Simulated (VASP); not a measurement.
Method: PBE GGA, VASP's PBE PAW potentials (set 64) (plane waves; VASP 6.6.1).

VASP input:

POSCAR:
```
CaF2
1
    0.0000000000     2.7330050000     2.6948020000
    2.7972450000     0.0000000000     2.6948020000
    2.7972450000     2.7330050000     0.0000000000
Ca F
1 2
Direct
  0.0000000000   0.0000000000   0.0000000000
  0.2500000000   0.2500000000   0.2500000000
  0.7421190000   0.7578810000   0.7578810000
```

**INCAR**
```
SYSTEM = CaF2
PREC = Accurate; ENCUT = 520; LREAL = .False.
LASPH = .True.
EDIFF = 1E-6; NELM = 100; ALGO = Normal
ISMEAR = 0; SIGMA = 0.05
GGA = PE
ISIF = 2
LWAVE = .False.; LCHARG = .False.
```

KPOINTS:
```
Automatic mesh
0
Gamma
6 6 6
0 0 0
```

POTCAR, in this order: Ca_sv F (PBE.64 set). Program: vasp_std.

Output of the run:

OSZICAR:
```
       N       E                     dE             d eps       ncg     rms          rms(c)
DAV:   1     0.222828557439E+03    0.22283E+03   -0.13932E+04  2176   0.153E+03
DAV:   2    -0.917663227988E+01   -0.23201E+03   -0.22680E+03  2816   0.389E+02
DAV:   3    -0.182990863334E+02   -0.91225E+01   -0.91163E+01  2456   0.878E+01
DAV:   4    -0.186296991361E+02   -0.33061E+00   -0.33053E+00  3800   0.127E+01
DAV:   5    -0.186317500665E+02   -0.20509E-02   -0.20509E-02  2400   0.109E+00    0.802E+00
DAV:   6    -0.172927257165E+02    0.13390E+01   -0.73169E+00  2288   0.191E+01    0.312E+00
DAV:   7    -0.172974863370E+02   -0.47606E-02   -0.19204E-01  2816   0.391E+00    0.167E+00
DAV:   8    -0.173157749405E+02   -0.18289E-01   -0.33988E-02  2864   0.228E+00    0.197E-01
DAV:   9    -0.173201580452E+02   -0.43831E-02   -0.79585E-03  2816   0.710E-01    0.135E-01
DAV:  10    -0.173210637193E+02   -0.90567E-03   -0.13932E-03  2720   0.280E-01    0.355E-02
DAV:  11    -0.173210749298E+02   -0.11210E-04   -0.10632E-04  2872   0.962E-02    0.160E-02
DAV:  12    -0.173210819301E+02   -0.70003E-05   -0.22638E-05  2792   0.464E-02    0.313E-03
DAV:  13    -0.173210822745E+02   -0.34436E-06   -0.33747E-06  2784   0.154E-02
   1 F= -.17321082E+02 E0= -.17321082E+02  d E =-.198838E-10
```

OUTCAR:
```
------------------------ aborting loop because EDIFF is reached ----------------------------------------
  FORCE on cell =-STRESS in cart. coord.  units (eV):
  Direction    XX          YY          ZZ          XY          YZ          ZX
  --------------------------------------------------------------------------------------
  Total       -0.1919781      0.4930459      0.9076228      0.0000000      0.1056596      0.0000000
  in kB       -7.4650791     19.1721186     35.2929688      0.0000000      4.1085789      0.0000000
  external PRESSURE =      15.6666694 kB  Pullay stress =       0.0000000 kB
  volume of cell :       41.20
      direct lattice vectors                 reciprocal lattice vectors
     0.000000000  2.733005000  2.694802000    -0.178747303  0.182948805  0.185542389
     2.797245000  0.000000000  2.694802000     0.178747303 -0.182948805  0.185542389
     2.797245000  2.733005000  0.000000000     0.178747303  0.182948805 -0.185542389
 POSITION                                       TOTAL-FORCE (eV/Angst)
 -----------------------------------------------------------------------------------
      0.00000      0.00000      0.00000         0.095634      0.000000      0.000000
      1.39862      1.36650      1.34740         0.088523      0.000000      0.000000
      4.23996      4.09951      4.04220        -0.184157      0.000000     -0.000000
 -----------------------------------------------------------------------------------
    total drift:                                0.000146      0.000000      0.000000
  FREE ENERGIE OF THE ION-ELECTRON SYSTEM (eV)
  ---------------------------------------------------
  free  energy   TOTEN  =       -17.3210822745 eV

  energy  without entropy=      -17.3210822744  energy(sigma->0) =      -17.32108227
```
(Selected blocks of OUTCAR.)

The compound is CaF2 in the fluorite structure. The cell was not relaxed at this level, atoms are displaced from their ideal sites.
